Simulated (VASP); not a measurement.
# Mg4C in VASP: notebook

Mg4C is run at these levels: PBE; tasks: single point, relaxation of the atoms.

Program: VASP 6.6.1. These are calculated values, not measurements. Logs are shortened: lines on timing, memory, paths and dates and some standing lists are left out, and cuts for length are marked.

## 1. The cell of the first run

The cell holds a slab with vacuum, 5 atoms: a = 3.210 Å, b = 3.210 Å, c = 26.820 Å, α = 90.00°, β = 90.00°, γ = 60.00°.

## 2. Single point, PBE

Input file INCAR:

```
PREC = Accurate
ENCUT = 520
EDIFF = 1E-6
ISMEAR = -1
SIGMA = 0.1
LREAL = False
LASPH = True
NELM = 80
ALGO = Normal
ISIF = 2
LWAVE = False
LCHARG = False
LDIPOL = True
IDIPOL = 3
DIPOL = 0.5 0.5 0.494
GGA = PE
NBANDS = 14
```

Input file KPOINTS:

```
Automatic mesh
0
Gamma
  12 12 1
```

Input file POSCAR:

```
Mg4C
1.0
    3.2100000000      0.0000000000      0.0000000000
    1.6050000000      2.7799415461      0.0000000000
    0.0000000000      0.0000000000     26.8195600000
Mg C
4 1
Direct
    0.6666666667      0.6666666667      0.3094756215
    0.0000000000      0.0000000000      0.4066628983
    0.6666666667      0.6666666667      0.5036731152
    0.0000000000      0.0000000000      0.6050070123
    0.3333333333      0.3333333333      0.6450293393
```

Potentials or basis: VASP PAW PBE potentials, release 64 (Mg, C).

Launch:

```console
cat potpaw_PBE.64/Mg/POTCAR potpaw_PBE.64/C/POTCAR > POTCAR
mpirun -np 1 vasp_std > vasp.out
```

OUTCAR:

```text
PREC = Accurate
   ENCUT = 520
   EDIFF = 1E-6
   ISMEAR = -1
   LREAL = False
   LASPH = True
   NELM = 80
   ISIF = 2
   GGA = PE

 ion  position               nearest neighbor table
   1  0.667  0.667  0.309-   2 3.20   2 3.20   2 3.20
   2  0.000  0.000  0.407-   3 3.19   3 3.19   3 3.19   1 3.20   1 3.20   1 3.20
   3  0.667  0.667  0.504-   2 3.19   2 3.19   2 3.19   4 3.29   4 3.29   4 3.29
   4  0.000  0.000  0.605-   5 2.14   5 2.14   5 2.14   3 3.29   3 3.29   3 3.29
   5  0.333  0.333  0.645-   4 2.14   4 2.14   4 2.14

  LATTYP: Found a hexagonal cell.
 ALAT       =     3.2100000000
 C/A-ratio  =     8.3550031154

  Lattice vectors:

 A1 = (  -1.6050000000,  -2.7799415461,   0.0000000000)
 A2 = (   3.2100000000,   0.0000000000,   0.0000000000)
 A3 = (   0.0000000000,   0.0000000000,  26.8195600000)

Analysis of symmetry for initial positions (statically):
=====================================================================
 Subroutine PRICEL returns:
 Original cell was already a primitive cell.

 Routine SETGRP: Setting up the symmetry group for a
 hexagonal supercell.

 Subroutine GETGRP returns: Found  6 space group operations
 (whereof  6 operations were pure point group operations)
 out of a pool of 24 trial point group operations.

The static configuration has the point symmetry C_3v.

Analysis of symmetry for dynamics (positions and initial velocities):
=====================================================================
 Subroutine PRICEL returns:
 Original cell was already a primitive cell.

 Routine SETGRP: Setting up the symmetry group for a
 hexagonal supercell.

 Subroutine GETGRP returns: Found  6 space group operations
 (whereof  6 operations were pure point group operations)
 out of a pool of 24 trial point group operations.

The dynamic configuration has the point symmetry C_3v.

 Subroutine INISYM returns: Found  6 space group operations
 (whereof  6 operations are pure point group operations),
 and found     1 'primitive' translations

----------------------------------------------------------------------------------------

                                     Primitive cell

  volume of cell :     239.3274

  direct lattice vectors                    reciprocal lattice vectors
     3.210000000  0.000000000  0.000000000     0.311526480 -0.179859897  0.000000000
     1.605000000  2.779941546  0.000000000     0.000000000  0.359719794  0.000000000
     0.000000000  0.000000000 26.819560000     0.000000000  0.000000000  0.037286219

  length of vectors
     3.210000000  3.210000000 26.819560000     0.359719794  0.359719794  0.037286219

  position of ions in fractional coordinates (direct lattice)
     0.666666667  0.666666667  0.309475621
     0.000000000  0.000000000  0.406662898
     0.666666667  0.666666667  0.503673115
     0.000000000  0.000000000  0.605007012
     0.333333333  0.333333333  0.645029339

  ion indices of the primitive-cell ions
   primitive index   ion index
                 1           1
                 2           2
                 3           3
                 4           4
                 5           5

----------------------------------------------------------------------------------------

 KPOINTS: Automatic mesh

Automatic generation of k-mesh.
 Grid dimensions read from file:
 generate k-points for:   12   12    1

 Generating k-lattice:

  Cartesian coordinates                     Fractional coordinates (reciprocal lattice)
     0.025960540 -0.014988325  0.000000000     0.083333333 -0.000000000  0.000000000
     0.000000000  0.029976649  0.000000000     0.000000000  0.083333333  0.000000000
     0.000000000  0.000000000  0.037286219     0.000000000  0.000000000  1.000000000

  Length of vectors
     0.029976649  0.029976649  0.037286219

  Shift w.r.t. Gamma in fractional coordinates (k-lattice)
     0.000000000  0.000000000  0.000000000

 Subroutine IBZKPT returns following result:
 ===========================================

 Found     19 irreducible k-points:

 Following reciprocal coordinates:
            Coordinates               Weight
  0.000000  0.000000  0.000000      1.000000
  0.083333  0.000000  0.000000      6.000000
  0.166667  0.000000  0.000000      6.000000
  0.250000  0.000000  0.000000      6.000000
  0.333333  0.000000  0.000000      6.000000
  0.416667  0.000000  0.000000      6.000000
[... 11 lines left out ...]
 -0.416667  0.250000  0.000000     12.000000
 -0.333333  0.333333  0.000000      2.000000
   k-points           NKPTS =     19   k-points in BZ     NKDIM =     19   number of bands    NBANDS=     14
   number of dos      NEDOS =    301   number of ions     NIONS =      5
   total plane-waves  NPLWV = 115200
   dimension x,y,z NGX =    24 NGY =   24 NGZ =  200
   dimension x,y,z NGXF=    48 NGYF=   48 NGZF=  400
   ions per type =               4   1
   NGX,Y,Z   is equivalent  to a cutoff of  12.43, 12.43, 12.40 a.u.
   NGXF,Y,Z  is equivalent  to a cutoff of  24.86, 24.86, 24.79 a.u.
 SYSTEM =  unknown system
   PREC   = accura    normal or accurate (medium, high low for compatibility)
   ISTART =      0    job   : 0-new  1-cont  2-samecut
   ICHARG =      2    charge: 1-file 2-atom 10-const
   ISPIN  =      1    spin polarized calculation?
   LNONCOLLINEAR =      F non collinear calculations
   LSORBIT =      F    spin-orbit coupling
   LASPH  =      T    aspherical Exc in radial PAW
   ENCUT  =  520.0 eV  38.22 Ry    6.18 a.u.   5.97  5.97 49.87*2*pi/ulx,y,z
   NELM   =     80;   NELMIN=  2; NELMDL= -5     # of ELM steps
   EDIFF  = 0.1E-05   stopping-criterion for ELM
   LREAL  =      F    real-space projection
   EDIFFG = 0.1E-04   stopping-criterion for IOM
   NSW    =      0    number of steps for IOM
   IBRION =     -1    ionic relax: 0-MD 1-quasi-New 2-CG
   NFREE  =      0    steps in history (QN), initial steepest desc. (CG)
   ISIF   =      2    stress and relaxation
   ISYM   =      2    0-nonsym 1-usesym 2-fastsym
   POTIM  = 0.5000    time-step for ionic-motion
   TEBEG  =    0.0;   TEEND  =   0.0 temperature during run
   PSTRESS=    0.0 pullay stress
   NELECT =      12.0000    total number of electrons
   NUPDOWN=      -1.0000    fix difference up-down
   EMIN   =  10.00;   EMAX   =-10.00  energy-range for DOS
   EFERMI =   0.00;   METHOD = LEGACY
   ISMEAR =    -1;   SIGMA  =   0.10  broadening in eV -4-tet -1-fermi 0-gaus
   EFERMI_NEDOS =   21; number of points for ismear=-14 and -15
   IALGO  =     38    algorithm
   IMIX   =      4    mixing-type and parameters
     AMIX     =   0.40;   BMIX     =  1.00
     AMIX_MAG =   1.60;   BMIX_MAG =  1.00
  volume/ion in A,a.u.               =      47.87       323.01
  Fermi-wavevector in a.u.,A,eV,Ry     =   0.603677  1.140784  4.958312  0.364426
  Thomas-Fermi vector in A             =   1.656747
   LORBIT       =      0    0 simple, 1 ext, 2 COOP (PROOUT), +10 PAW based schemes
   GGA     = PE    functional components
   LHFCALC =     F    Hartree Fock is set to
   AEXX    =    0.0000 exact exchange contribution
   IVDW    =     0    specifies the selected vdW correction
   LEPSILON=     F    determine dielectric tensor
   LRPA    =     F    only Hartree local field effects (RPA)
 non-spin polarized calculation
  energy-cutoff  :      520.00
  volume of cell :      239.33
 maximum number of plane-waves:      6516
   NGX = 11   NGY = 11   NGZ = 99

 dipolmoment           0.000000      0.000000     -0.049136 electrons x Angstroem

 number of electron      12.0000000 magnetization

 dipolmoment           0.000000      0.000000      0.155096 electrons x Angstroem

 Free energy of the ion-electron system (eV)
  ---------------------------------------------------
  ext. energy  EPLUGINS =         0.00000000
  ---------------------------------------------------
  free energy    TOTEN  =       -10.17931852 eV

  energy without entropy =      -10.07146627  energy(sigma->0) =      -10.12539239

 E-fermi :  -2.0944     XC(G=0):  -4.2454

 val. band max:       -2.1939701364   @ k =   0.1667   0.0000   0.0000
 cond. band min:      -2.0846902665   @ k =   0.4167   0.0833   0.0000
 fundamental gap:      0.1092798698
 Fermi energy:        -2.0943516850

 k-point     1 :       0.0000    0.0000    0.0000
  band No.  band energies     occupation
      1     -12.2998      2.00000
      2      -8.5451      2.00000
      3      -7.4631      2.00000
      4      -5.8634      2.00000
      5      -4.1166      2.00000
      6      -2.5354      1.97599
      7      -0.6540      0.00000
      8      -0.6540      0.00000
      9      -0.4353      0.00000
     10       1.2708      0.00000
     11       2.3694      0.00000
     12       3.5656      0.00000
     13       4.4439      0.00000
     14       5.2271      0.00000

 k-point     2 :       0.0833    0.0000    0.0000
  band No.  band energies     occupation
      1     -12.2159      2.00000
      2      -8.4106      2.00000
      3      -7.3313      2.00000
      4      -5.7377      2.00000
      5      -4.0008      2.00000
      6      -2.4389      1.93818
      7      -1.0146      0.00004
      8      -0.7196      0.00000
      9      -0.2948      0.00000
     10       1.4009      0.00000
     11       2.4974      0.00000
     12       3.6930      0.00000
     13       4.5734      0.00000
     14       5.3251      0.00000
[... 258 lines left out ...]
      1     -10.4463      2.00000
      2      -4.4201      2.00000
      3      -3.6695      2.00000
      4      -3.2054      1.99997
      5      -2.7454      1.99703
      6      -2.2251      1.57404
      7      -2.0057      0.58365
      8      -1.0749      0.00007
      9      -0.8486      0.00001
     10      -0.3058      0.00000
     11       0.4716      0.00000
     12       0.7698      0.00000
     13       1.3338      0.00000
     14       2.0924      0.00000

 k-point    19 :      -0.3333    0.3333    0.0000
  band No.  band energies     occupation
      1     -10.3699      2.00000
      2      -4.0266      2.00000
      3      -3.8222      2.00000
      4      -2.4355      1.93613
      5      -2.3350      1.83457
      6      -2.2527      1.65944
      7      -2.0389      0.72973
      8      -1.6084      0.01540
      9      -1.0800      0.00008
     10      -0.5539      0.00000
     11       0.5765      0.00000
     12       0.5967      0.00000
     13       0.7407      0.00000
     14       2.3173      0.00000

------------------------ aborting loop because EDIFF is reached ----------------------------------------

 vacuum level on the upper side and lower side of the slab       (xc-potential included)         1.527        -1.553

  FORCE on cell =-STRESS in cart. coord.  units (eV):
  Direction    XX          YY          ZZ          XY          YZ          ZX
  --------------------------------------------------------------------------------------
  -------------------------------------------------------------------------------------
  Total       -0.0716479     -0.0716479      0.0005488      0.0000000      0.0000000      0.0000000
  in kB       -0.4796469     -0.4796469      0.0036741      0.0000000      0.0000000      0.0000000
  external PRESSURE =      -0.3185399 kB  Pullay stress =       0.0000000 kB

 VOLUME and BASIS-vectors are now :
 -----------------------------------------------------------------------------
  energy-cutoff  :      520.00
  volume of cell :      239.33
      direct lattice vectors                 reciprocal lattice vectors
     3.210000000  0.000000000  0.000000000     0.311526480 -0.179859897  0.000000000
     1.605000000  2.779941546  0.000000000     0.000000000  0.359719794  0.000000000
     0.000000000  0.000000000 26.819560000     0.000000000  0.000000000  0.037286219

 POSITION                                       TOTAL-FORCE (eV/Angst)
 -----------------------------------------------------------------------------------
      3.21000      1.85329      8.30000         0.000000     -0.000000     -0.015475
      0.00000      0.00000     10.90652         0.000000      0.000000      0.023871
      3.21000      1.85329     13.50829         0.000000      0.000000      0.000393
      0.00000      0.00000     16.22602        -0.000000     -0.000000     -0.013447
      1.60500      0.92665     17.29940         0.000000      0.000000      0.004658
 -----------------------------------------------------------------------------------
    total drift:                               -0.000000     -0.000000     -0.000096

  FREE ENERGIE OF THE ION-ELECTRON SYSTEM (eV)
  ---------------------------------------------------
  free  energy   TOTEN  =       -10.1793185180 eV

  energy  without entropy=      -10.0714662663  energy(sigma->0) =      -10.12539239

 vacuum level on the upper side and lower side of the slab         4.778         1.633
```

It took 1.7 min on 1 thread of AMD EPYC 7R13 (Zen 3), shared host; peak memory 0.32 GiB.

What came out:

- Free energy: -10.1793 eV
- Largest force: 0.024 eV/Å
- Band gap on the k mesh: zero (band 6 reaches -2.08 eV, above the bottom of band 7 at -2.28 eV)

Forces on the atoms (eV/Å):
```
Mg   0.000  0.000 -0.015
Mg   0.000  0.000  0.024
Mg   0.000  0.000  0.000
Mg   0.000  0.000 -0.013
C    0.000  0.000  0.005
```

## 3. Relaxation of the atoms, PBE

Input file INCAR:

```
SYSTEM = Mg4C
ALGO = Normal ; DIPOL = 0.5 0.5 0.493
EDIFF = 1E-6 ; EDIFFG = -0.01
ENCUT = 520 ; GGA = PE
IBRION = 2 ; IDIPOL = 3
ISIF = 2 ; ISMEAR = -1
LASPH = .TRUE. ; LCHARG = .FALSE.
LDIPOL = .TRUE. ; LREAL = .FALSE.
LWAVE = .FALSE. ; NELM = 60
NSW = 80 ; PREC = Accurate
SIGMA = 0.1
```

Input file KPOINTS:

```
k-points
0
G
  12 12 1
  0 0 0
```

Input file POSCAR:

```
Mg4C
1.0
    3.2100000000      0.0000000000      0.0000000000
    1.6050000000      2.7799415461      0.0000000000
    0.0000000000      0.0000000000     26.8195600000
Mg C
4 1
Selective dynamics
Direct
    0.6666666667      0.6666666667      0.3094756215  F F F
    0.0000000000      0.0000000000      0.4066628983  F F F
    0.6666666667      0.6666666667      0.5038501750  T T T
    0.0000000000      0.0000000000      0.6010374518  T T T
    0.3333333333      0.3333333333      0.6431263107  T T T
```

Potentials or basis: VASP PAW PBE potentials, release 64 (Mg, C).

Launch:

```console
cat potpaw_PBE.64/Mg/POTCAR potpaw_PBE.64/C/POTCAR > POTCAR
mpirun -np 1 vasp_std > vasp.out
```

Wall time 6.4 min (1 thread of AMD EPYC 7R13 (Zen 3), shared host); peak memory 0.33 GiB.

It converged, with:

```yaml
Free_energy: -10.1794 eV
Energy_gained_by_relaxing: 2.2 meV/atom
Ionic_steps: 15
Band_gap_on_the_k_mesh: zero (band 6 reaches -2.08 eV, above the bottom of band 7 at -2.29 eV)
```

Step by step:
| step | energy change (eV) | largest force on free atoms (eV/Å) | pressure (GPa) |
| --- | --- | --- | --- |
| 1 | 0.0000 | 0.2989 | -0.15 |
| 2 | -0.0056 | 0.2001 | -0.07 |
| 3 | -0.0097 | 0.0652 | 0.14 |
| 4 | -0.0099 | 0.0355 | 0.10 |
| 5 | -0.0099 | 0.0329 | 0.09 |
| 6 | -0.0100 | 0.0275 | 0.08 |
| 7 | -0.0103 | 0.0164 | 0.06 |
| 8 | -0.0103 | 0.0264 | 0.03 |
| 9 | -0.0104 | 0.0183 | 0.05 |
| 10 | -0.0104 | 0.0117 | 0.05 |
| 11 | -0.0105 | 0.0213 | 0.06 |
| 12 | -0.0105 | 0.0205 | 0.06 |
| 13 | -0.0106 | 0.0177 | 0.05 |
| 14 | -0.0107 | 0.0139 | 0.03 |
| 15 | -0.0109 | 0.0051 | 0.00 |

Final structure:
```xyz
5
Lattice="3.2100 0.0000 0.0000 1.6050 2.7799 0.0000 0.0000 0.0000 26.8196" Properties=species:S:1:pos:R:3 pbc="T T T"
Mg    3.2100    1.8533    8.3000
Mg    0.0000    0.0000   10.9065
Mg    3.2100    1.8533   13.4959
Mg    0.0000    0.0000   16.2005
C     1.6050    0.9266   17.2731
```

Levels at points of the mesh, in eV from the Fermi level:
| k point | band 3 | band 4 | band 5 | band 6 | band 7 | band 8 | band 9 | band 10 |
| --- | --- | --- | --- | --- | --- | --- | --- | --- |
| (0.00, 0.00, 0.00) | -5.37 | -3.77 | -2.01 | -0.43 | 1.44 | 1.44 | 1.68 | 3.38 |
| (0.50, 0.00, 0.00) | -1.76 | -1.69 | -0.98 | -0.52 | 0.06 | 0.59 | 1.13 | 1.45 |
